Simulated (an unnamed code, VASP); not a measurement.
# Ga12Ge13O44 (amorphous 32Ga2O3-68GeO2 (mol %)): VASP beside the unnamed code, part 3 of 4

Wanted: the spread between two codes on one cell, functional and k mesh. Of the first pair: The cell is taken from a series of runs on this material, whose earlier steps may have relaxed, scaled, displaced or heated it; both programs get it as it stands.

VASP 6.6.1 and the unnamed code.

So far. Step 2 (VASP: single point, revPBE, pair 1): The run ends at a pressure of -0.38 GPa, with forces up to 0.12 eV/Å.

**6. VASP: single point, revPBE, start cell, pair 2**

Level of this step: revPBE; plane waves and PAW (Ga_d, Ge_d, O) (VASP).

The same cell, functional, mesh and smearing now go to VASP, with its own data sets.

The input, INCAR:

```
SYSTEM = Ga12Ge13O44
PREC = Accurate
ENCUT = 520
EDIFF = 1E-06
NELM = 120
ISMEAR = 0
SIGMA = 0.05
LREAL = Auto
ALGO = Normal
GGA = RE
NBANDS = 352
LORBIT = 11
LWAVE = .FALSE.
LCHARG = .FALSE.
ISIF = 2
LASPH = .TRUE.
GGA_COMPAT = .FALSE.
EFERMI = MIDGAP
NCORE = 2
```

The input, POSCAR:

```
Ga12Ge13O44
1.0
    9.8417700000      0.1532200000     -0.2625100000
    0.1532200000     10.1261600000      0.0324200000
   -0.2625100000      0.0324200000      9.5200300000
Ga Ge O
12 13 44
Direct
    0.8870652695      0.9040960033      0.5756654876
    0.2958633511      0.6545838629      0.7108848900
    0.6427041102      0.0830015199      0.7167861180
    0.5865852671      0.3709666605      0.8036905093
    0.0448716378      0.7980774036      0.8811007512
    0.9491948666      0.5768616860      0.6283353402
    0.1217340586      0.1218693805      0.6409334217
    0.3159019239      0.2522262430      0.8147506089
    0.0080815040      0.1167214700      0.3646351288
    0.9235417388      0.3286348753      0.8107836424
    0.7800141684      0.3244598599      0.1281238117
    0.7597820300      0.3101703450      0.4796933054
    0.5910609291      0.5594272550      0.5394124570
    0.3239648230      0.6030058774      0.3031497333
    0.6257929832      0.7633229200      0.7552738791
    0.8162310340      0.6001356173      0.3074583181
    0.3377879306      0.9235161389      0.8751371914
    0.2083154166      0.3904341659      0.5238457236
    0.2826095054      0.8755573810      0.4492425182
    0.7673058638      0.9108113936      0.2255241797
    0.5240126111      0.0677242830      0.3801314627
    0.8480794075      0.5899163317      0.9614469952
    0.4332276622      0.3914821988      0.0743206419
    0.2712473584      0.1166725677      0.1509682868
    0.9094225100      0.0785777591      0.9613609424
    0.5880635662      0.3220311247      0.1467676381
    0.9531945079      0.6200985077      0.4298221221
    0.9709981299      0.7100204037      0.0260164997
    0.6016772430      0.3943352417      0.6079352633
    0.4585843212      0.6347803422      0.4302405971
    0.4584371322      0.9278102662      0.4658561709
    0.0949187469      0.2613030097      0.4830494942
    0.7134659059      0.9113077613      0.6734902450
    0.2843317178      0.0614316584      0.7608850292
    0.1621354241      0.5339173304      0.6361904921
    0.0994649640      0.0957173846      0.1884770731
    0.8412980857      0.2417642954      0.3131514462
    0.0427478848      0.9832987612      0.8886361914
    0.7439601630      0.4164099469      0.9122972272
    0.3399803487      0.9781799761      0.0555602920
    0.4194172425      0.4259008206      0.8851645967
    0.6176633986      0.0130754453      0.2361987213
    0.5106180227      0.8939784154      0.8264847439
    0.7026728531      0.6989229732      0.9170453841
    0.8086299911      0.1504451691      0.8072134254
    0.2362308403      0.4593700369      0.3531837800
    0.2554149939      0.8065450989      0.6126031954
    0.1078248302      0.2555629003      0.7868063175
    0.7219029505      0.6636532144      0.6147870444
    0.5282064255      0.1933372525      0.8175280409
    0.3792504254      0.5513551235      0.1351342481
    0.6958199033      0.4895993752      0.3863314371
    0.4905666519      0.6336518856      0.7086674787
    0.2459037198      0.7642719317      0.8785554761
    0.1720274757      0.0172349329      0.4601561315
    0.8937626708      0.9334139175      0.3657930027
    0.8109558298      0.9666187928      0.0557924958
    0.9441443867      0.0780725948      0.5756511512
    0.3019619527      0.2630395656      0.0386385641
    0.8795150972      0.3881975368      0.6166047947
    0.9723880751      0.7655682953      0.6891934027
    0.2449220051      0.7661513753      0.2992486209
    0.8475655522      0.5068769606      0.1455522180
    0.3822392171      0.1629730791      0.3004883419
    0.9276369876      0.2465033842      0.0257480644
    0.7187664209      0.7414271994      0.2393633532
    0.9646331275      0.5199275546      0.8337231911
    0.3411997105      0.3092441829      0.6250865428
    0.6357449615      0.1488013179      0.5121901161
```

The input, KPOINTS:

```
Automatic mesh
0
Gamma
1 1 1
0 0 0
```

Potentials, in the order of the species: Ga_d, Ge_d and O (PBE family, release 64).

Started as:

```console
$ mpirun -np 8 vasp_gam
```

Numbers of over 12 decimals in the logs are rounded to 6 here.

Log:

```text
[banner, memory and clock lines left out]
running    8 mpi-ranks, on    1 nodes
[...]
[... a notice as in an earlier step ...]

 LDA part: xc-table for (Slater+PW92), standard interpolation
 POSCAR, INCAR and KPOINTS ok, starting setup
[...]
entering main loop
       N       E                     dE             d eps       ncg     rms          rms(c)
DAV:   1     0.185874119894E+05    0.18587E+05   -0.20615E+05   816   0.426E+03
DAV:   2     0.448665029275E+04   -0.14101E+05   -0.13180E+05   704   0.121E+03
DAV:   3     0.314871864536E+03   -0.41718E+04   -0.39240E+04   856   0.410E+02
DAV:   4    -0.390885592972E+03   -0.70576E+03   -0.68438E+03   832   0.179E+02
[...]
DAV:  18    -0.397796608917E+03   -0.20643E-05   -0.34609E-05   840   0.386E-02    0.453E-03
DAV:  19    -0.397796609775E+03   -0.85782E-06   -0.17339E-05   824   0.161E-02    0.258E-03
DAV:  20    -0.397796609381E+03    0.39442E-06   -0.43090E-06   560   0.121E-02
   1 F= -.39779661E+03 E0= -.39779661E+03  d E =-.254494E-78
```

OUTCAR, selected parts (step 6):

```text
 POSITION                                       TOTAL-FORCE (eV/Angst)
 -----------------------------------------------------------------------------------
      8.71770      9.30960      5.27680         0.051126      0.111997      0.075095
      2.82550      6.69680      6.71120         0.000703      0.231792     -0.202238
      6.14990      0.96220      6.65780         0.064810      0.041996      0.053231
      5.61890      3.87240      7.50920        -0.016434     -0.058386     -0.004640
      0.33260      8.11690      8.40220        -0.079355      0.063888      0.050194
      9.26520      6.00720      5.75130         0.009111      0.014453     -0.023470
      1.04850      1.27350      6.07370        -0.101765      0.080850     -0.028382
      2.93380      2.62890      7.68170        -0.010654     -0.014734     -0.135645
      0.00170      1.19500      3.47300         0.102382     -0.003908      0.036775
      8.92680      3.49560      7.48690         0.040274      0.047619     -0.096481
      7.69280      3.40920      1.02550        -0.020760      0.044713      0.000989
      7.39920      3.27280      4.37730         0.098383      0.089089     -0.003184
      5.76120      5.77290      4.99820         0.014945      0.014282     -0.013252
      3.20120      6.16560      2.82050         0.116849     -0.064070      0.111009
[...]
-----------------------------------------------------------------------------------
    total drift:                                0.007005     -0.003192      0.002781

  FREE ENERGIE OF THE ION-ELECTRON SYSTEM (eV)
  ---------------------------------------------------
  free  energy   TOTEN  =      -397.7966093808 eV

  energy  without entropy=     -397.7966093808  energy(sigma->0) =     -397.79660938

[... 1 part as in an earlier step ...]

[... 1 further part left out ...]
```

The run ends at a pressure of -4.02 GPa, with forces up to 0.39 eV/Å.

**7. Differences**

What differs besides the data sets and the points named for the pairs above, as far as they apply: the cutoff is 420 eV in the unnamed code and 520 eV in VASP (PREC = Accurate, projectors in real space). Total energies have different zeros and are not compared.

Forces on 10 of the 69 atoms, those with the largest forces and the largest differences (eV/Å; atoms numbered as in POSCAR):

```tsv
atom	unnamed code x, y, z	VASP x, y, z
O27	-0.319, -0.091, -0.060	-0.358, -0.092, -0.122
O28	-0.100, -0.099, -0.357	-0.119, -0.119, -0.344
O31	-0.152, 0.199, -0.183	-0.169, 0.232, -0.212
O32	0.180, 0.051, 0.139	0.228, 0.146, 0.137
O36	0.278, 0.076, 0.057	0.335, 0.083, 0.023
O47	0.126, -0.058, -0.197	0.150, -0.027, -0.280
O49	-0.330, -0.089, 0.025	-0.345, -0.109, 0.010
O55	0.069, -0.155, 0.023	0.127, -0.225, 0.001
O62	0.206, -0.152, 0.212	0.226, -0.172, 0.231
O68	-0.316, 0.105, 0.028	-0.343, 0.142, -0.027
```

The forces differ by 28 meV/Å r.m.s., which is 20.8 % of the r.m.s. force of 0.135 eV/Å (both taken over all components).

**8. The unnamed code: relaxation, revPBE**

The two programs are compared at the cell with which this relaxation starts, whose forces are those of its first step. The cell compared in this pair holds 828.20 Å³, against 947.83 Å³ for the pair before.

The structure compared here is the start of the unnamed-code relaxation; VASP solves that cell, so the two are compared at the walk's first step.

The input, input.yaml:

```yaml
crystal:
  lattice:
    - [9.40896, 0.14648, -0.25097]
    - [0.14648, 9.68085, 0.03099]
    - [-0.25097, 0.03099, 9.10137]
  atoms:
    - { symbol: Ga, position: [0.88707, 0.9041, 0.57567] }
    - { symbol: Ga, position: [0.29586, 0.65458, 0.71088] }
    - { symbol: Ga, position: [0.6427, 0.083, 0.71679] }
    - { symbol: Ga, position: [0.58659, 0.37097, 0.80369] }
    - { symbol: Ga, position: [0.04487, 0.79808, 0.8811] }
    - { symbol: Ga, position: [0.9492, 0.57686, 0.62834] }
    - { symbol: Ga, position: [0.12173, 0.12187, 0.64093] }
    - { symbol: Ga, position: [0.3159, 0.25223, 0.81475] }
    - { symbol: Ga, position: [0.00808, 0.11672, 0.36464] }
    - { symbol: Ga, position: [0.92354, 0.32863, 0.81078] }
    - { symbol: Ga, position: [0.78001, 0.32446, 0.12812] }
    - { symbol: Ga, position: [0.75978, 0.31017, 0.47969] }
    - { symbol: Ge, position: [0.59106, 0.55943, 0.53941] }
    - { symbol: Ge, position: [0.32396, 0.60301, 0.30315] }
    - { symbol: Ge, position: [0.62579, 0.76332, 0.75527] }
    - { symbol: Ge, position: [0.81623, 0.60014, 0.30746] }
    - { symbol: Ge, position: [0.33779, 0.92352, 0.87514] }
    - { symbol: Ge, position: [0.20832, 0.39043, 0.52385] }
    - { symbol: Ge, position: [0.28261, 0.87556, 0.44924] }
    - { symbol: Ge, position: [0.76731, 0.91081, 0.22552] }
    - { symbol: Ge, position: [0.52401, 0.06772, 0.38013] }
    - { symbol: Ge, position: [0.84808, 0.58992, 0.96145] }
    - { symbol: Ge, position: [0.43323, 0.39148, 0.07432] }
    - { symbol: Ge, position: [0.27125, 0.11667, 0.15097] }
    - { symbol: Ge, position: [0.90942, 0.07858, 0.96136] }
    - { symbol: O, position: [0.58806, 0.32203, 0.14677] }
    - { symbol: O, position: [0.95319, 0.6201, 0.42982] }
    - { symbol: O, position: [0.971, 0.71002, 0.02602] }
    - { symbol: O, position: [0.60168, 0.39434, 0.60794] }
    - { symbol: O, position: [0.45858, 0.63478, 0.43024] }
    - { symbol: O, position: [0.45844, 0.92781, 0.46586] }
    - { symbol: O, position: [0.09492, 0.2613, 0.48305] }
    - { symbol: O, position: [0.71347, 0.91131, 0.67349] }
    - { symbol: O, position: [0.28433, 0.06143, 0.76089] }
    - { symbol: O, position: [0.16214, 0.53392, 0.63619] }
    - { symbol: O, position: [0.09946, 0.09572, 0.18848] }
    - { symbol: O, position: [0.8413, 0.24176, 0.31315] }
    - { symbol: O, position: [0.04275, 0.9833, 0.88864] }
    - { symbol: O, position: [0.74396, 0.41641, 0.9123] }
    - { symbol: O, position: [0.33998, 0.97818, 0.05556] }
    - { symbol: O, position: [0.41942, 0.4259, 0.88516] }
    - { symbol: O, position: [0.61766, 0.01308, 0.2362] }
    - { symbol: O, position: [0.51062, 0.89398, 0.82648] }
    - { symbol: O, position: [0.70267, 0.69892, 0.91705] }
    - { symbol: O, position: [0.80863, 0.15045, 0.80721] }
    - { symbol: O, position: [0.23623, 0.45937, 0.35318] }
    - { symbol: O, position: [0.25541, 0.80655, 0.6126] }
    - { symbol: O, position: [0.10782, 0.25556, 0.78681] }
    - { symbol: O, position: [0.7219, 0.66365, 0.61479] }
    - { symbol: O, position: [0.52821, 0.19334, 0.81753] }
    - { symbol: O, position: [0.37925, 0.55136, 0.13513] }
    - { symbol: O, position: [0.69582, 0.4896, 0.38633] }
    - { symbol: O, position: [0.49057, 0.63365, 0.70867] }
    - { symbol: O, position: [0.2459, 0.76427, 0.87856] }
    - { symbol: O, position: [0.17203, 0.01723, 0.46016] }
    - { symbol: O, position: [0.89376, 0.93341, 0.36579] }
    - { symbol: O, position: [0.81096, 0.96662, 0.05579] }
    - { symbol: O, position: [0.94414, 0.07807, 0.57565] }
    - { symbol: O, position: [0.30196, 0.26304, 0.03864] }
    - { symbol: O, position: [0.87951, 0.3882, 0.6166] }
    - { symbol: O, position: [0.97239, 0.76557, 0.68919] }
    - { symbol: O, position: [0.24492, 0.76615, 0.29925] }
    - { symbol: O, position: [0.84757, 0.50688, 0.14555] }
    - { symbol: O, position: [0.38224, 0.16297, 0.30049] }
    - { symbol: O, position: [0.92764, 0.2465, 0.02575] }
    - { symbol: O, position: [0.71877, 0.74143, 0.23936] }
    - { symbol: O, position: [0.96463, 0.51993, 0.83372] }
    - { symbol: O, position: [0.3412, 0.30924, 0.62509] }
    - { symbol: O, position: [0.63575, 0.1488, 0.51219] }
kpoints:
  mp_grid: { grid: [1, 1, 1] }
hamiltonian:
  xc: revpbe
  pseudopotentials: { kind: paw, paw: { folder: soft_1 } }
scf:
  occupations: { method: gaussian, width: 0.05 }
output:
  forces: true
  eigenvalues: true
  stress: true
relax:
  f_tol: 0.05
  max_steps: 70
```

Started as:

```console
$ dft run input.yaml --threads 4 --pin off --max-ram 8192MiB --backend cpu --events-out ev --progress --plain --runs-dir out
```

Log:

```text
[...]
Crystal: 69 atoms, lattice volume = 828.198 Å³
Basis set: ecut = 420 eV, 16201 PW (Γ), exchange–correlation on 128×144×128 points (8 copies of the dense FFT grid, shifted against one another)
Bands: 370, of which v1, the nominal top of the filled ones, is band 301 counted from 1 (300 counted from 0)
Symmetry: 1 space group operations
[...]
k-points: 1
[...]
- { symbol: O, position: [0.962978, 0.640012, 0.424364] }
    - { symbol: O, position: [0.980529, 0.726657, 0.049620] }
    - { symbol: O, position: [0.622640, 0.384425, 0.610866] }
    - { symbol: O, position: [0.435524, 0.615929, 0.453969] }
    - { symbol: O, position: [0.457552, 0.914223, 0.469786] }
    - { symbol: O, position: [0.106681, 0.244337, 0.467406] }
    - { symbol: O, position: [0.726386, 0.913735, 0.673165] }
[...]
- { symbol: O, position: [0.699246, 0.741165, 0.232215] }
    - { symbol: O, position: [0.979754, 0.531667, 0.843328] }
    - { symbol: O, position: [0.357283, 0.317289, 0.609838] }
    - { symbol: O, position: [0.622897, 0.141168, 0.522017] }
```

Elapsed: 1.7 min, on 4 threads of Arm Neoverse V1, shared host; peak memory 1.2 GiB.

[end of part 3 of 4]

[Lines on the potential files, build, host, timing and source positions are cut from VASP's logs without a mark.]

[Logs are printed without paths, hosts, clocks, repeated set-up lines and the standing remarks that a program may print on its own settings, such as how far it seeks lower states.]

[Hosts, paths, dates, database ids (printed as entryN), source tags and the programs' standing remarks are cut or masked in the printed files.]

[VASP runs that did not converge can be left out without a line of their own.]
